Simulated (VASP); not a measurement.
# Mn5Ge3 with r2SCAN + rVV10: from relaxation to properties, part 5 of 11

How well does r2SCAN + rVV10 reproduce what experiment finds for Mn5Ge3? The cell is relaxed first, and properties follow on it. The start is a computed cell from the Materials Project.

VASP 6.6.1; r2SCAN with rVV10, spin-polarised from a ferromagnetic start; plane waves and PAW (Mn_pv, Ge_d).

Still holding for the runs below: The magnetic state follows from one typed start and may not be the lowest. The k-mesh is coarse for a metal.

So far, moment of the cell, from the last line of the log (μB): step 2 (full relaxation (r2SCAN + rVV10)) 30.4.

## 5. Band structure (r2SCAN + rVV10)

The mesh alone shows little of the dispersion and can miss band extrema, so KPOINTS_OPT adds a path through the symmetry points after the self-consistent cycle.

The input, INCAR:

```
SYSTEM = Mn5Ge3
PREC = Accurate
ENCUT = 410
EDIFF = 1E-06
NELM = 100
ISMEAR = 1
SIGMA = 0.2
LREAL = .FALSE.
ALGO = Normal
METAGGA = R2SCAN
LUSE_VDW = .TRUE.
IVDW_NL = 2
BPARAM = 11.95
CPARAM = 0.0093
LASPH = .TRUE.
NBANDS = 178
ISPIN = 2
MAGMOM = 3.491 3.491 3.491 3.491 2.748 3.491 2.748 3.491 2.748 2.748 -0.225 -0.225 -0.225 -0.225 -0.225 -0.225
LMAXMIX = 4
LORBIT = 11
LWAVE = .FALSE.
LCHARG = .FALSE.
KPAR = 4
NCORE = 2
```

The input, POSCAR:

```
Mn5Ge3
1.0
    7.1499861161      0.0000000000      0.0000000000
   -3.5749930580      6.1920696132      0.0000000000
    0.0000000000      0.0000000000      4.9646841943
Mn Ge
10 6
Direct
    0.2417158523      0.2417158523      0.7500000000
    0.0000000000      0.7582841377      0.7500000000
    0.7582841377      0.0000000000      0.7500000000
    0.2417158523      0.0000000000      0.2500000000
    0.3333333300      0.6666666700      0.0000000000
    0.7582841377      0.7582841377      0.2500000000
    0.6666666700      0.3333333300      0.0000000000
    0.0000000000      0.2417158523      0.2500000000
    0.3333333300      0.6666666700      0.5000000000
    0.6666666700      0.3333333300      0.5000000000
    0.6052136871      0.0000000000      0.2500000000
    0.6052136871      0.6052136871      0.7500000000
    0.0000000000      0.6052136871      0.2500000000
    0.0000000000      0.3947863129      0.7500000000
    0.3947863129      0.3947863129      0.2500000000
    0.3947863129      0.0000000000      0.7500000000
```

The input, KPOINTS:

```
Automatic mesh
0
Gamma
3 3 4
0 0 0
```

The input, KPOINTS_OPT:

```
Line mode
12
Line-mode
Reciprocal
  0.00000000   0.00000000   0.00000000 GAMMA
  0.50000000   0.00000000   0.00000000 M

  0.50000000   0.00000000   0.00000000 M
  0.33333333   0.33333333   0.00000000 K

  0.33333333   0.33333333   0.00000000 K
  0.00000000   0.00000000   0.00000000 GAMMA

  0.00000000   0.00000000   0.00000000 GAMMA
  0.00000000   0.00000000   0.50000000 A

  0.00000000   0.00000000   0.50000000 A
  0.50000000   0.00000000   0.50000000 L

  0.50000000   0.00000000   0.50000000 L
  0.33333333   0.33333333   0.50000000 H

  0.33333333   0.33333333   0.50000000 H
  0.00000000   0.00000000   0.50000000 A

  0.50000000   0.00000000   0.50000000 L
  0.50000000   0.00000000   0.00000000 M

  0.33333333   0.33333333   0.00000000 K
  0.33333333   0.33333333   0.50000000 H
```

PAW data sets: Mn_pv and Ge_d (PBE family, release 64).

Started as:

```bash
$ mpirun -np 8 vasp_std
```

The program printed:

```text
[... set-up lines as in an earlier step ...]
 entering main loop
       N       E                     dE             d eps       ncg     rms          rms(c)
Total rVV10 correction in eV:      5.5447490   219.4640394
Total rVV10 correction in eV:      5.5447490   219.4640394
Total rVV10 correction in eV:      5.5447490   219.4640394
Total rVV10 correction in eV:      5.5447490   219.4640394
DAV:   1     0.265108790787E+04    0.26511E+04   -0.72562E+04  7962   0.264E+03
DAV:   2     0.273850038850E+03   -0.23772E+04   -0.21814E+04  6408   0.678E+02
DAV:   3    -0.227180180120E+03   -0.50103E+03   -0.45483E+03  6436   0.218E+02
DAV:   4    -0.269056636061E+03   -0.41876E+02   -0.40688E+02  6926   0.683E+01
DAV:   5    -0.270176342925E+03   -0.11197E+01   -0.11180E+01  6936   0.131E+01    0.418E+01
Total rVV10 correction in eV:      5.2881356   219.4640400
Total rVV10 correction in eV:      5.2881356   219.4640400
Total rVV10 correction in eV:      5.2881356   219.4640400
Total rVV10 correction in eV:      5.2881356   219.4640400
DAV:   6    -0.235581204086E+03    0.34595E+02   -0.74942E+01  6950   0.470E+01    0.433E+01
Total rVV10 correction in eV:      5.3431223   219.4640385
Total rVV10 correction in eV:      5.3431223   219.4640385
Total rVV10 correction in eV:      5.3431223   219.4640385
Total rVV10 correction in eV:      5.3431223   219.4640385
DAV:   7    -0.235407677685E+03    0.17353E+00   -0.26986E+01  6858   0.335E+01    0.344E+01
Total rVV10 correction in eV:      5.3591871   219.4640371
Total rVV10 correction in eV:      5.3591871   219.4640371
Total rVV10 correction in eV:      5.3591871   219.4640371
Total rVV10 correction in eV:      5.3591871   219.4640371
DAV:   8    -0.228474027602E+03    0.69337E+01   -0.10424E+01  6830   0.199E+01    0.121E+01
Total rVV10 correction in eV:      5.3464910   219.4640391
Total rVV10 correction in eV:      5.3464910   219.4640391
Total rVV10 correction in eV:      5.3464910   219.4640391
Total rVV10 correction in eV:      5.3464910   219.4640391
DAV:   9    -0.229119887300E+03   -0.64586E+00   -0.19194E+00  6844   0.506E+00    0.625E+00
Total rVV10 correction in eV:      5.3254369   219.4640389
Total rVV10 correction in eV:      5.3254369   219.4640389
Total rVV10 correction in eV:      5.3254369   219.4640389
Total rVV10 correction in eV:      5.3254369   219.4640389
DAV:  10    -0.229085135763E+03    0.34752E-01   -0.48463E-01  7194   0.267E+00    0.341E+00
Total rVV10 correction in eV:      5.3246412   219.4640388
Total rVV10 correction in eV:      5.3246412   219.4640388
Total rVV10 correction in eV:      5.3246412   219.4640388
Total rVV10 correction in eV:      5.3246412   219.4640388
DAV:  11    -0.229190113412E+03   -0.10498E+00   -0.83316E-02  6702   0.109E+00    0.185E+00
Total rVV10 correction in eV:      5.3236721   219.4640389
Total rVV10 correction in eV:      5.3236721   219.4640389
Total rVV10 correction in eV:      5.3236721   219.4640389
Total rVV10 correction in eV:      5.3236721   219.4640389
DAV:  12    -0.229211983311E+03   -0.21870E-01   -0.19587E-02  6934   0.716E-01    0.585E-01
Total rVV10 correction in eV:      5.3232235   219.4640389
Total rVV10 correction in eV:      5.3232235   219.4640389
Total rVV10 correction in eV:      5.3232235   219.4640389
Total rVV10 correction in eV:      5.3232235   219.4640389
DAV:  13    -0.229213785648E+03   -0.18023E-02   -0.81415E-03  6774   0.239E-01    0.268E-01
Total rVV10 correction in eV:      5.3231991   219.4640389
Total rVV10 correction in eV:      5.3231991   219.4640389
Total rVV10 correction in eV:      5.3231991   219.4640389
Total rVV10 correction in eV:      5.3231991   219.4640389
DAV:  14    -0.229213819693E+03   -0.34044E-04   -0.10272E-03  7254   0.109E-01    0.110E-01
Total rVV10 correction in eV:      5.3237127   219.4640389
Total rVV10 correction in eV:      5.3237127   219.4640389
Total rVV10 correction in eV:      5.3237127   219.4640389
Total rVV10 correction in eV:      5.3237127   219.4640389
DAV:  15    -0.229213913549E+03   -0.93856E-04   -0.18875E-04  7304   0.620E-02    0.532E-02
Total rVV10 correction in eV:      5.3239176   219.4640389
Total rVV10 correction in eV:      5.3239176   219.4640389
Total rVV10 correction in eV:      5.3239176   219.4640389
Total rVV10 correction in eV:      5.3239176   219.4640389
DAV:  16    -0.229213952875E+03   -0.39327E-04   -0.76111E-05  6710   0.315E-02    0.259E-02
Total rVV10 correction in eV:      5.3239462   219.4640389
Total rVV10 correction in eV:      5.3239462   219.4640389
Total rVV10 correction in eV:      5.3239462   219.4640389
Total rVV10 correction in eV:      5.3239462   219.4640389
DAV:  17    -0.229213940048E+03    0.12827E-04   -0.40753E-06  6424   0.102E-02    0.140E-02
Total rVV10 correction in eV:      5.3239520   219.4640389
Total rVV10 correction in eV:      5.3239520   219.4640389
Total rVV10 correction in eV:      5.3239520   219.4640389
Total rVV10 correction in eV:      5.3239520   219.4640389
DAV:  18    -0.229213937058E+03    0.29900E-05   -0.20282E-06  5270   0.459E-03    0.787E-03
Total rVV10 correction in eV:      5.3239693   219.4640389
Total rVV10 correction in eV:      5.3239693   219.4640389
Total rVV10 correction in eV:      5.3239693   219.4640389
Total rVV10 correction in eV:      5.3239693   219.4640389
DAV:  19    -0.229213923100E+03    0.13958E-04   -0.46642E-07  4168   0.356E-03    0.205E-03
Total rVV10 correction in eV:      5.3239717   219.4640389
Total rVV10 correction in eV:      5.3239717   219.4640389
Total rVV10 correction in eV:      5.3239717   219.4640389
Total rVV10 correction in eV:      5.3239717   219.4640389
DAV:  20    -0.229213920992E+03    0.21072E-05   -0.20811E-07  3420   0.139E-03    0.913E-04
Total rVV10 correction in eV:      5.3239721   219.4640389
Total rVV10 correction in eV:      5.3239721   219.4640389
Total rVV10 correction in eV:      5.3239721   219.4640389
Total rVV10 correction in eV:      5.3239721   219.4640389
DAV:  21    -0.229213921501E+03   -0.50893E-06   -0.30791E-08  3420   0.678E-04
Total rVV10 correction in eV:      5.3239711   219.4640389
Total rVV10 correction in eV:      5.3239711   219.4640389
Total rVV10 correction in eV:      5.3239711   219.4640389
Total rVV10 correction in eV:      5.3239711   219.4640389
Total rVV10 correction in eV:      5.3239719   219.4640389
Total rVV10 correction in eV:      5.3239719   219.4640389
Total rVV10 correction in eV:      5.3239719   219.4640389
Total rVV10 correction in eV:      5.3239719   219.4640389
   1 F= -.22921392E+03 E0= -.22921069E+03  d E =-.970324E-02  mag=    30.4314
 Start KPOINTS_OPT (optional k-point list driver)
k-point batch [1-9\108]
       N       E                     dE             ncg
DAV:   1    -0.389827189391E+03   -0.90663E+04     7976
DAV:   2    -0.214311085918E+05   -0.21041E+05     6408
DAV:   3    -0.257287008158E+05   -0.42976E+04     6448
DAV:   4    -0.260889698144E+05   -0.36027E+03     6896
DAV:   5    -0.260987795925E+05   -0.98098E+01     6904
DAV:   6    -0.260991280990E+05   -0.34851E+00     8480
DAV:   7    -0.260991375951E+05   -0.94962E-02     7288
DAV:   8    -0.260991381212E+05   -0.52601E-03     9064
DAV:   9    -0.260991381347E+05   -0.13563E-04     6072
DAV:  10    -0.260991381355E+05   -0.79387E-06     4592
[...]
k-point batch [100-108\108]
       N       E                     dE             ncg
DAV:   1    -0.359018883327E+03   -0.38477E+05     7930
DAV:   2    -0.214287368594E+05   -0.21070E+05     6408
DAV:   3    -0.257200166381E+05   -0.42913E+04     6498
DAV:   4    -0.260785911595E+05   -0.35857E+03     6936
DAV:   5    -0.260882486067E+05   -0.96574E+01     6936
DAV:   6    -0.260885958050E+05   -0.34720E+00     8632
DAV:   7    -0.260886043763E+05   -0.85712E-02     7190
DAV:   8    -0.260886048813E+05   -0.50500E-03     9168
DAV:   9    -0.260886048942E+05   -0.12914E-04     5860
DAV:  10    -0.260886048949E+05   -0.75504E-06     4720
```

Run time: 16 min. Hardware: 8 MPI ranks of Intel Xeon 6975P-C (Granite Rapids), shared host; peak memory 5.1 GiB.

OUTCAR, selected parts (step 5):

```text
   k-points           NKPTS =      9   k-points in BZ     NKDIM =      9   number of bands    NBANDS=    178

   NELECT =     214.0000    total number of electrons

 E-fermi :   8.9977

 spin component 1
 k-point     1 :       0.0000    0.0000    0.0000
  band No.  band energies     occupation
    ...
    115       7.5953      1.00000
    116       7.6441      1.00000
    117       7.6441      1.00000
    118       8.0209      1.00000
    119       8.0709      1.00000
    120       9.1269      0.06028
    121       9.1270      0.06023
    122       9.3711     -0.01198
    123       9.3712     -0.01198
    124       9.4720     -0.00201
    ...

 k-point     2 :       0.3333    0.0000    0.0000
  band No.  band energies     occupation
    ...
    117       7.6405      1.00000
    118       7.6507      1.00000
    119       7.7616      1.00000
    120       8.4933      1.00105
    121       8.5570      1.00392
    122       9.1907     -0.02109
    123       9.2664     -0.03362
    124       9.4061     -0.00696
    125       9.5254     -0.00061
    126       9.9874     -0.00000
    ...

  Total       -0.1240687     -0.1240687     -0.0195939     -0.0000000      0.0000000     -0.0000000
  in kB       -0.9043579     -0.9043579     -0.1428231     -0.0000000      0.0000000     -0.0000000
  external PRESSURE =      -0.6505129 kB  Pullay stress =       0.0000000 kB

 POSITION                                       TOTAL-FORCE (eV/Angst)
 -----------------------------------------------------------------------------------
      0.86413      1.49672      3.72351         0.000181      0.000314     -0.000000
     -2.71086      4.69535      3.72351         0.000181     -0.000314      0.000000
      5.42172      0.00000      3.72351        -0.000362     -0.000000     -0.000000
      1.72826      0.00000      1.24117         0.000362     -0.000000      0.000000
     -0.00000      4.12805      0.00000         0.000000     -0.000000      0.000000
      2.71086      4.69535      1.24117        -0.000181     -0.000314     -0.000000
      3.57499      2.06402      0.00000         0.000000     -0.000000      0.000000
     -0.86413      1.49672      1.24117        -0.000181      0.000314     -0.000000
     -0.00000      4.12805      2.48234         0.000000     -0.000000      0.000000
      3.57499      2.06402      2.48234         0.000000     -0.000000      0.000000
      4.32727      0.00000      1.24117         0.000534     -0.000000      0.000000
      2.16363      3.74753      3.72351         0.000267      0.000463     -0.000000
     -2.16363      3.74753      1.24117        -0.000267      0.000463      0.000000
     -1.41136      2.44454      3.72351         0.000267     -0.000463      0.000000
      1.41136      2.44454      1.24117        -0.000267     -0.000463     -0.000000
      2.82272      0.00000      3.72351        -0.000534     -0.000000     -0.000000
 -----------------------------------------------------------------------------------
    total drift:                                0.000047      0.000081      0.000000

  FREE ENERGIE OF THE ION-ELECTRON SYSTEM (eV)
  ---------------------------------------------------
  free  energy   TOTEN  =      -229.2139215014 eV

  energy  without entropy=     -229.2042182643  energy(sigma->0) =     -229.21068709

[... 14 parts as in an earlier step ...]

[... 8 further parts left out ...]
```

Spin-orbit coupling is off here; it would split degenerate levels.

Numbers from this step:

```yaml
bands: 178
pressure: -0.06505 GPa
```

Spin up. The electronic bands at the labelled points (eV, zero at the Fermi level; # counts the bands kept):

```csv
point,#55,#56,#57,#58,#59,#60,#61,#62
Γ,-0.93,0.13,0.13,0.37,0.37,0.47,1.14,1.14
0.45 of the way,-1.09,-0.29,-0.24,0.36,0.45,0.52,0.66,0.98
M,-1.32,-0.62,-0.57,0.00,0.26,0.29,0.59,0.98
0.45 of the way,-1.31,-1.06,-0.11,0.11,0.32,0.36,0.52,0.91
K,-1.31,-1.20,0.30,0.30,0.32,0.42,0.42,0.92
0.55 of the way,-1.12,-0.60,-0.05,0.24,0.41,0.43,0.75,1.06
Γ,-0.93,0.13,0.13,0.37,0.37,0.47,1.14,1.14
0.55 of the way,-1.19,-0.81,-0.81,-0.49,-0.49,-0.41,0.88,2.17
A,-1.37,-1.37,-1.00,-1.00,-1.00,-1.00,1.76,1.76
0.45 of the way,-1.01,-1.01,-0.84,-0.84,-0.53,-0.53,1.36,1.36
L,-0.79,-0.79,-0.42,-0.42,0.41,0.41,0.57,0.57
0.45 of the way,-0.93,-0.93,-0.53,-0.53,0.67,0.67,0.81,0.81
H,-1.16,-1.16,-0.66,-0.66,1.27,1.27,1.33,1.33
0.45 of the way,-1.21,-1.21,-0.49,-0.49,-0.26,-0.26,1.20,1.20
A,-1.37,-1.37,-1.00,-1.00,-1.00,-1.00,1.76,1.76
jump to L,-0.79,-0.79,-0.42,-0.42,0.41,0.41,0.57,0.57
0.45 of the way,-1.13,-0.95,-0.61,-0.11,-0.10,0.66,0.98,1.25
M,-1.32,-0.62,-0.57,0.00,0.26,0.29,0.59,0.98
jump to K,-1.31,-1.20,0.30,0.30,0.32,0.42,0.42,0.92
0.45 of the way,-1.26,-0.43,-0.43,-0.34,0.19,0.86,0.86,1.05
H,-1.16,-1.16,-0.66,-0.66,1.27,1.27,1.33,1.33
```

Of the projections kept (Mn, Ge), the largest for each band there; the rest of the weight can lie on other orbitals:

```csv
point,#55,#56,#57,#58,#59,#60,#61,#62
Γ,Mn 0.75,Mn 0.79,Mn 0.79,Mn 0.69,Mn 0.69,Mn 0.96,Mn 0.69,Mn 0.69
M,Mn 0.99,Mn 0.95,Mn 0.84,Mn 0.88,Mn 0.72,Mn 0.80,Mn 0.91,Mn 0.79
K,Mn 1.00,Mn 0.80,Mn 0.89,Mn 0.89,Mn 0.70,Mn 0.79,Mn 0.79,Mn 0.74
Γ,Mn 0.75,Mn 0.79,Mn 0.79,Mn 0.69,Mn 0.69,Mn 0.96,Mn 0.69,Mn 0.69
A,Mn 0.95,Mn 0.95,Mn 0.94,Mn 0.94,Mn 0.94,Mn 0.94,Ge 0.54,Ge 0.54
L,Mn 0.86,Mn 0.86,Mn 0.86,Mn 0.86,Mn 0.78,Mn 0.78,Mn 0.80,Mn 0.80
```

Spin down. The electronic bands at the labelled points (eV, zero at the Fermi level; # counts the bands kept):

```csv
point,#25,#26,#27,#28,#29,#30,#31,#32
Γ,-1.10,-1.04,-0.32,-0.32,0.15,0.15,0.67,0.88
0.45 of the way,-0.92,-0.78,-0.74,-0.26,0.06,0.35,0.77,0.78
M,-0.78,-0.50,-0.44,-0.34,0.07,0.50,0.61,0.95
0.45 of the way,-0.74,-0.53,-0.43,-0.37,0.13,0.47,0.67,0.93
K,-0.60,-0.60,-0.45,-0.41,0.33,0.33,0.78,0.89
0.55 of the way,-0.89,-0.84,-0.70,-0.24,0.02,0.41,0.74,0.81
Γ,-1.10,-1.04,-0.32,-0.32,0.15,0.15,0.67,0.88
0.55 of the way,-0.68,-0.66,-0.66,-0.22,0.32,0.37,0.37,0.78
A,-0.88,-0.88,-0.11,-0.11,0.46,0.46,0.56,0.56
0.45 of the way,-0.70,-0.70,0.06,0.06,0.36,0.36,0.49,0.49
L,-0.18,-0.18,-0.16,-0.16,0.42,0.42,0.60,0.60
0.45 of the way,-0.23,-0.23,-0.13,-0.13,0.37,0.37,0.46,0.46
H,-0.39,-0.39,-0.09,-0.09,0.31,0.31,0.31,0.31
0.45 of the way,-0.60,-0.60,0.11,0.11,0.36,0.36,0.43,0.43
A,-0.88,-0.88,-0.11,-0.11,0.46,0.46,0.56,0.56
jump to L,-0.18,-0.18,-0.16,-0.16,0.42,0.42,0.60,0.60
0.45 of the way,-0.49,-0.38,-0.33,-0.32,0.28,0.43,0.51,0.80
M,-0.78,-0.50,-0.44,-0.34,0.07,0.50,0.61,0.95
jump to K,-0.60,-0.60,-0.45,-0.41,0.33,0.33,0.78,0.89
0.45 of the way,-0.49,-0.49,-0.36,-0.22,0.18,0.18,0.78,0.78
H,-0.39,-0.39,-0.09,-0.09,0.31,0.31,0.31,0.31
```

Of the projections kept (Mn, Ge), the largest for each band there; the rest of the weight can lie on other orbitals:

```csv
point,#25,#26,#27,#28,#29,#30,#31,#32
Γ,Mn 0.97,Mn 0.98,Mn 0.95,Mn 0.95,Mn 0.92,Mn 0.92,Mn 0.94,Mn 0.99
M,Mn 0.96,Mn 0.92,Mn 0.96,Mn 0.89,Mn 0.91,Mn 0.95,Mn 0.93,Mn 0.96
K,Mn 0.94,Mn 0.94,Mn 0.89,Mn 0.96,Mn 0.93,Mn 0.93,Mn 0.95,Mn 0.92
Γ,Mn 0.97,Mn 0.98,Mn 0.95,Mn 0.95,Mn 0.92,Mn 0.92,Mn 0.94,Mn 0.99
A,Mn 0.92,Mn 0.92,Mn 0.98,Mn 0.98,Mn 0.95,Mn 0.95,Mn 0.95,Mn 0.95
L,Mn 0.92,Mn 0.92,Mn 0.92,Mn 0.92,Mn 0.94,Mn 0.94,Mn 0.95,Mn 0.95
```

There is no gap at this level.

[end of part 5 of 11]

[Lines on the potential files, build, host, timing and source positions are cut from VASP's logs without a mark.]

[Logs are printed without paths, hosts, clocks, repeated set-up lines and the standing remarks that a program may print on its own settings, such as how far it seeks lower states.]

[Hosts, paths, dates, database ids (printed as entryN), source tags and the programs' standing remarks are cut or masked in the printed files.]

[A measured line is paired with the nearest computed mode of its activity, which favours agreement.]

[In band tables of VASP the shares of atoms and orbitals are scaled to a sum of 1 inside the atoms' spheres.]
